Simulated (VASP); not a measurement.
GW runs with VASP on AlSb (zinc blende), on PBE orbitals with a Kohn-Sham gap of 1.21 eV on the mesh.

```cif
data_Al4Sb4
_chemical_formula_sum 'Al4 Sb4'
_space_group_name_H-M_alt 'F-43m'
_space_group_IT_number 216
_space_group_name_Hall 'F -4 2 3'
_cell_length_a 6.14000
_cell_length_b 6.14000
_cell_length_c 6.14000
_cell_angle_alpha 90.000
_cell_angle_beta 90.000
_cell_angle_gamma 90.000
loop_
_atom_site_label
_atom_site_type_symbol
_atom_site_symmetry_multiplicity
_atom_site_Wyckoff_symbol
_atom_site_fract_x
_atom_site_fract_y
_atom_site_fract_z
_atom_site_occupancy
Al1 Al 4 a 0.00000 0.00000 0.00000 1
Sb1 Sb 4 d 0.75000 0.75000 0.75000 1
```
(The calculation used a cell of 2 atoms; values per cell refer to that cell.)

Run with PREC = Normal, 350 eV cut-off, 4×4×4 Γ-centred mesh, Gaussian smearing of 0.010 eV, potentials Al_GW Sb_d_GW.

The mesh is coarse and the basis finite, so the quasiparticle values are not converged. Unless said otherwise, spin-orbit coupling is left out, though it shifts the bands of the heavy elements here.

```json
[
 {"run": "run 1", "level": "G0W0@PBE, 1 step(s)", "NBANDS": "64", "ENCUTGW (eV)": "150", "QP gap (eV)": "1.46", "smallest direct QP gap (eV)": "2.15"},
 {"run": "run 2", "level": "G0W0@PBE, 1 step(s)", "NBANDS": "160", "ENCUTGW (eV)": "200", "QP gap (eV)": "1.68", "smallest direct QP gap (eV)": "2.42"},
 {"run": "run 3", "level": "evGW0@PBE, 4 step(s)", "NBANDS": "160", "ENCUTGW (eV)": "200", "QP gap (eV)": "?", "smallest direct QP gap (eV)": "?"}
]
```

**Question.** Fill in the missing entries.

**Answer.** 
- run 3, QP gap (eV): 1.77
- run 3, smallest direct QP gap (eV): 2.55

Left out are failed runs and those that VASP or the mesh makes unfit.

The compound is AlSb in the zinc blende structure. The cell was not relaxed at this level.
